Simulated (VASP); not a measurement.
# In2SbN (P-4m2) in VASP: single point with PBE

Aim: the single point of In2SbN with PBE.

All numbers are computed with VASP 6.6.1; they aren't measurements. Logs are shortened: lines on timing, memory, paths and dates and some standing lists are left out, and cuts for length are marked.

## 1. The cell of the first run

It takes space group P-4m2 (No. 115, tetragonal). The conventional cell has a = 3.853 Å, b = 3.853 Å, c = 6.459 Å, α = 90.00°, β = 90.00°, γ = 90.00°. N (site symmetry -4m2) has 4 In at 2.22 Å within 2.9 Å. In (site symmetry 2mm) has 2 N at 2.22 Å and 2 Sb at 2.87 Å within 2.9 Å. Within 3.9 Å of Sb (site symmetry -4m2) lie 4 In at 2.87 Å and 4 Sb at 3.85 Å.

## 2. Single point, PBE

INCAR reads:

```
SYSTEM = In2SbN
  PREC = Accurate
  ENCUT = 600
  EDIFF = 1E-6
  ISMEAR = -1
  SIGMA = 0.02
  LREAL = .FALSE.
  LASPH = .TRUE.
  NELM = 120
  ALGO = Normal
  ISIF = 2
  LWAVE = .FALSE.
  LCHARG = .FALSE.
  GGA = PE
  NBANDS = 26
  GGA_COMPAT = .FALSE.
```

KPOINTS reads:

```
regular mesh
0
G
  6 6 4
  0 0 0
```

POSCAR reads:

```
In2SbN
1.0
    3.8532434247      0.0000000000      0.0000000000
    0.0000000000      3.8532434247      0.0000000000
    0.0000000000      0.0000000000      6.4592854883
N In Sb
1 2 1
Direct
    0.0000000000      0.0000000000      0.0000000000
    0.0000000000      0.5000000000      0.8283746650
    0.5000000000      0.0000000000      0.1716253350
    0.5000000000      0.5000000000      0.5000000000
```

Potentials or basis: VASP PAW PBE potentials, release 64 (N, In_d, Sb).

Started as:

```bash
$ cat potpaw_PBE.64/N/POTCAR potpaw_PBE.64/In_d/POTCAR potpaw_PBE.64/Sb/POTCAR > POTCAR
$ mpirun -np 1 vasp_std > vasp.out
```

OUTCAR:

```text
SYSTEM = In2SbN
   PREC = Accurate
   ENCUT = 600
   EDIFF = 1E-6
   ISMEAR = -1
   LREAL = .FALSE.
   LASPH = .TRUE.
   NELM = 120
   ISIF = 2
   GGA = PE

 ion  position               nearest neighbor table
   1  0.000  0.000  0.000-   2 2.22   3 2.22   2 2.22   3 2.22
   2  0.000  0.500  0.828-   1 2.22   1 2.22   4 2.87   4 2.87   3 3.51   3 3.51   3 3.51   3 3.51

   3  0.500  0.000  0.172-   1 2.22   1 2.22   4 2.87   4 2.87   2 3.51   2 3.51   2 3.51   2 3.51

   4  0.500  0.500  0.500-   2 2.87   3 2.87   3 2.87   2 2.87

  LATTYP: Found a simple tetragonal cell.
 ALAT       =     3.8532434247
 C/A-ratio  =     1.6763242745

  Lattice vectors:

 A1 = (   3.8532434247,   0.0000000000,   0.0000000000)
 A2 = (   0.0000000000,   3.8532434247,   0.0000000000)
 A3 = (   0.0000000000,   0.0000000000,   6.4592854883)

Analysis of symmetry for initial positions (statically):
=====================================================================
 Subroutine PRICEL returns:
 Original cell was already a primitive cell.

 Routine SETGRP: Setting up the symmetry group for a
 simple tetragonal supercell.

 Subroutine GETGRP returns: Found  8 space group operations
 (whereof  8 operations were pure point group operations)
 out of a pool of 16 trial point group operations.

The static configuration has the point symmetry D_2d.

Analysis of symmetry for dynamics (positions and initial velocities):
=====================================================================
 Subroutine PRICEL returns:
 Original cell was already a primitive cell.

 Routine SETGRP: Setting up the symmetry group for a
 simple tetragonal supercell.

 Subroutine GETGRP returns: Found  8 space group operations
 (whereof  8 operations were pure point group operations)
 out of a pool of 16 trial point group operations.

The dynamic configuration has the point symmetry D_2d.

 Subroutine INISYM returns: Found  8 space group operations
 (whereof  8 operations are pure point group operations),
 and found     1 'primitive' translations

----------------------------------------------------------------------------------------

                                     Primitive cell

  volume of cell :      95.9041

  direct lattice vectors                    reciprocal lattice vectors
     3.853243425  0.000000000  0.000000000     0.259521626  0.000000000  0.000000000
     0.000000000  3.853243425  0.000000000     0.000000000  0.259521626  0.000000000
     0.000000000  0.000000000  6.459285488     0.000000000  0.000000000  0.154815885

  length of vectors
     3.853243425  3.853243425  6.459285488     0.259521626  0.259521626  0.154815885

  position of ions in fractional coordinates (direct lattice)
     0.000000000  0.000000000  0.000000000
     0.000000000  0.500000000  0.828374665
     0.500000000  0.000000000  0.171625335
     0.500000000  0.500000000  0.500000000

  ion indices of the primitive-cell ions
   primitive index   ion index
                 1           1
                 2           2
                 3           3
                 4           4

----------------------------------------------------------------------------------------

 KPOINTS: regular mesh

Automatic generation of k-mesh.
 Grid dimensions read from file:
 generate k-points for:    6    6    4

 Generating k-lattice:

  Cartesian coordinates                     Fractional coordinates (reciprocal lattice)
     0.043253604  0.000000000  0.000000000     0.166666667  0.000000000  0.000000000
     0.000000000  0.043253604  0.000000000     0.000000000  0.166666667  0.000000000
     0.000000000  0.000000000  0.038703971     0.000000000  0.000000000  0.250000000

  Length of vectors
     0.043253604  0.043253604  0.038703971

  Shift w.r.t. Gamma in fractional coordinates (k-lattice)
     0.000000000  0.000000000  0.000000000

 Subroutine IBZKPT returns following result:
 ===========================================

 Found     30 irreducible k-points:

 Following reciprocal coordinates:
            Coordinates               Weight
  0.000000  0.000000  0.000000      1.000000
  0.166667  0.000000  0.000000      4.000000
  0.333333  0.000000  0.000000      4.000000
  0.500000  0.000000  0.000000      2.000000
  0.166667  0.166667  0.000000      4.000000
  0.333333  0.166667  0.000000      8.000000
[... 16 lines left out ...]
  0.333333  0.000000  0.500000      4.000000
  0.500000  0.000000  0.500000      2.000000
 [... further k-points ...]
   k-points           NKPTS =     30   k-points in BZ     NKDIM =     30   number of bands    NBANDS=     26
   number of dos      NEDOS =    301   number of ions     NIONS =      4
   total plane-waves  NPLWV =  55296
   dimension x,y,z NGX =    32 NGY =   32 NGZ =   54
   dimension x,y,z NGXF=    64 NGYF=   64 NGZF=  108
   ions per type =               1   2   1
   NGX,Y,Z   is equivalent  to a cutoff of  13.81, 13.81, 13.90 a.u.
   NGXF,Y,Z  is equivalent  to a cutoff of  27.61, 27.61, 27.80 a.u.
 SYSTEM =  In2SbN
   PREC   = accura    normal or accurate (medium, high low for compatibility)
   ISTART =      0    job   : 0-new  1-cont  2-samecut
   ICHARG =      2    charge: 1-file 2-atom 10-const
   ISPIN  =      1    spin polarized calculation?
   LNONCOLLINEAR =      F non collinear calculations
   LSORBIT =      F    spin-orbit coupling
   LASPH  =      T    aspherical Exc in radial PAW
   ENCUT  =  600.0 eV  44.10 Ry    6.64 a.u.   7.70  7.70 12.90*2*pi/ulx,y,z
   NELM   =    120;   NELMIN=  2; NELMDL= -5     # of ELM steps
   EDIFF  = 0.1E-05   stopping-criterion for ELM
   LREAL  =      F    real-space projection
   EDIFFG = 0.1E-04   stopping-criterion for IOM
   NSW    =      0    number of steps for IOM
   IBRION =     -1    ionic relax: 0-MD 1-quasi-New 2-CG
   NFREE  =      0    steps in history (QN), initial steepest desc. (CG)
   ISIF   =      2    stress and relaxation
   ISYM   =      2    0-nonsym 1-usesym 2-fastsym
   POTIM  = 0.5000    time-step for ionic-motion
   TEBEG  =    0.0;   TEEND  =   0.0 temperature during run
   PSTRESS=    0.0 pullay stress
   NELECT =      36.0000    total number of electrons
   NUPDOWN=      -1.0000    fix difference up-down
   EMIN   =  10.00;   EMAX   =-10.00  energy-range for DOS
   EFERMI =   0.00;   METHOD = LEGACY
   ISMEAR =    -1;   SIGMA  =   0.02  broadening in eV -4-tet -1-fermi 0-gaus
   EFERMI_NEDOS =   21; number of points for ismear=-14 and -15
   IALGO  =     38    algorithm
   IMIX   =      4    mixing-type and parameters
     AMIX     =   0.40;   BMIX     =  1.00
     AMIX_MAG =   1.60;   BMIX_MAG =  1.00
  volume/ion in A,a.u.               =      23.98       161.80
  Fermi-wavevector in a.u.,A,eV,Ry     =   1.180946  2.231663 18.975126  1.394632
  Thomas-Fermi vector in A             =   2.317228
   LORBIT       =      0    0 simple, 1 ext, 2 COOP (PROOUT), +10 PAW based schemes
   GGA     = PE    functional components
   LHFCALC =     F    Hartree Fock is set to
   AEXX    =    0.0000 exact exchange contribution
   IVDW    =     0    specifies the selected vdW correction
   LEPSILON=     F    determine dielectric tensor
   LRPA    =     F    only Hartree local field effects (RPA)
 non-spin polarized calculation
  energy-cutoff  :      600.00
  volume of cell :       95.90
 maximum number of plane-waves:      3220
 NGX is ok and might be reduce to    32
   NGX = 15   NGY = 15   NGZ = 25

 number of electron      35.9999990 magnetization

 Free energy of the ion-electron system (eV)
  ---------------------------------------------------
  ext. energy  EPLUGINS =         0.00000000
  ---------------------------------------------------
  free energy    TOTEN  =       -16.48444471 eV

  energy without entropy =      -16.48026832  energy(sigma->0) =      -16.48235651

 E-fermi :   6.6542     XC(G=0):  -9.6460

 val. band max:        6.6381360563   @ k =   0.3333   0.0000   0.5000
 cond. band min:       6.6700576747   @ k =   0.1667   0.1667   0.2500
 fundamental gap:      0.0319216183
 Fermi energy:         6.6541701131

 k-point     1 :       0.0000    0.0000    0.0000
  band No.  band energies     occupation
      1      -9.3900      2.00000
      2      -8.3569      2.00000
      3      -8.3569      2.00000
      4      -8.3363      2.00000
      5      -8.2599      2.00000
      6      -8.2030      2.00000
[... 18 lines left out ...]
     25      12.7548      0.00000
     26      13.7792      0.00000

 k-point     2 :       0.1667    0.0000    0.0000
  band No.  band energies     occupation
      1      -9.3826      2.00000
      2      -8.3642      2.00000
      3      -8.3515      2.00000
      4      -8.3320      2.00000
      5      -8.2430      2.00000
      6      -8.2238      2.00000
[... 18 lines left out ...]
     25      13.4345      0.00000
     26      13.5315      0.00000

 k-point     3 :       0.3333    0.0000    0.0000
  band No.  band energies     occupation
      1      -9.3790      2.00000
      2      -8.3784      2.00000
      3      -8.3413      2.00000
      4      -8.3370      2.00000
      5      -8.2743      2.00000
      6      -8.2230      2.00000
[... 18 lines left out ...]
     25      13.7823      0.00000
     26      13.8139      0.00000

 k-point     4 :       0.5000    0.0000    0.0000
  band No.  band energies     occupation
      1      -9.3820      2.00000
      2      -8.3924      2.00000
      3      -8.3412      2.00000
      4      -8.3163      2.00000
      5      -8.3093      2.00000
      6      -8.2063      2.00000
[... 18 lines left out ...]
     25      13.1399      0.00000
     26      13.4557      0.00000

 k-point     5 :       0.1667    0.1667    0.0000
  band No.  band energies     occupation
      1      -9.3756      2.00000
      2      -8.3803      2.00000
      3      -8.3364      2.00000
      4      -8.3187      2.00000
      5      -8.2813      2.00000
      6      -8.2191      2.00000
[... 18 lines left out ...]
     25      12.9811      0.00000
     26      13.7607      0.00000

 k-point     6 :       0.3333    0.1667    0.0000
  band No.  band energies     occupation
      1      -9.3730      2.00000
      2      -8.4036      2.00000
      3      -8.3235      2.00000
      4      -8.3194      2.00000
      5      -8.2912      2.00000
      6      -8.1965      2.00000
[... 427 lines left out ...]
 k-point    21 :       0.0000    0.0000    0.5000
  band No.  band energies     occupation
      1      -9.3892      2.00000
      2      -8.3480      2.00000
      3      -8.3480      2.00000
      4      -8.3343      2.00000
      5      -8.2851      2.00000
      6      -8.1956      2.00000
[... 18 lines left out ...]
     25      11.9290      0.00000
     26      13.1900      0.00000

 k-point    22 :       0.1667    0.0000    0.5000
  band No.  band energies     occupation
      1      -9.3822      2.00000
      2      -8.3602      2.00000
      3      -8.3450      2.00000
      4      -8.3318      2.00000
      5      -8.2612      2.00000
      6      -8.2298      2.00000
[... 18 lines left out ...]
     25      12.7931      0.00000
     26      13.8467      0.00000

 k-point    23 :       0.3333    0.0000    0.5000
  band No.  band energies     occupation
      1      -9.3795      2.00000
      2      -8.3845      2.00000
      3      -8.3409      2.00000
      4      -8.3363      2.00000
      5      -8.2803      2.00000
      6      -8.2219      2.00000
[... 18 lines left out ...]
     25      13.1790      0.00000
     26      13.6571      0.00000

 k-point    24 :       0.5000    0.0000    0.5000
  band No.  band energies     occupation
      1      -9.3830      2.00000
      2      -8.4021      2.00000
      3      -8.3401      2.00000
      4      -8.3232      2.00000
      5      -8.3103      2.00000
      6      -8.2010      2.00000
[... 18 lines left out ...]
     25      12.9385      0.00000
     26      13.1475      0.00000

 [... further k-points ...]

------------------------ aborting loop because EDIFF is reached ----------------------------------------

  FORCE on cell =-STRESS in cart. coord.  units (eV):
  Direction    XX          YY          ZZ          XY          YZ          ZX
  --------------------------------------------------------------------------------------
  -------------------------------------------------------------------------------------
  Total        1.0792274      1.0792274      1.7291882      0.0000000      0.0000000      0.0000000
  in kB       18.0296032     18.0296032     28.8878662      0.0000000      0.0000000      0.0000000
  external PRESSURE =      21.6490242 kB  Pullay stress =       0.0000000 kB

 VOLUME and BASIS-vectors are now :
 -----------------------------------------------------------------------------
  energy-cutoff  :      600.00
  volume of cell :       95.90
      direct lattice vectors                 reciprocal lattice vectors
     3.853243425  0.000000000  0.000000000     0.259521626  0.000000000  0.000000000
     0.000000000  3.853243425  0.000000000     0.000000000  0.259521626  0.000000000
     0.000000000  0.000000000  6.459285488     0.000000000  0.000000000  0.154815885

 POSITION                                       TOTAL-FORCE (eV/Angst)
 -----------------------------------------------------------------------------------
      0.00000      0.00000      0.00000        -0.000000      0.000000      0.000000
      0.00000      1.92662      5.35071         0.000000      0.000000      0.019323
      1.92662      0.00000      1.10858         0.000000      0.000000     -0.019323
      1.92662      1.92662      3.22964         0.000000     -0.000000      0.000000
 -----------------------------------------------------------------------------------
    total drift:                                0.000000      0.000000      0.000000

  FREE ENERGIE OF THE ION-ELECTRON SYSTEM (eV)
  ---------------------------------------------------
  free  energy   TOTEN  =       -16.4844447131 eV

  energy  without entropy=      -16.4802683154  energy(sigma->0) =      -16.48235651
```

It took 63 s on 1 thread of Intel Xeon Platinum 8259CL at 2.50GHz (Skylake/Cascade Lake), shared host; peak memory 0.27 GiB.

What came out:

| Item | Value |
| --- | --- |
| Free energy | -16.4844 eV |
| Pressure | 2.2 GPa |
| Largest force | 0.019 eV/Å |
| Band gap on the k mesh | zero (bands 18 and 19 overlap by 1.29 eV) |

Forces in eV/Å, atoms in the order of the input:
```
N    0.000  0.000  0.000
In   0.000  0.000  0.019
In   0.000  0.000 -0.019
Sb   0.000  0.000  0.000
```

Caveat: spin-orbit coupling is left out, which moves the levels of the heavy elements.
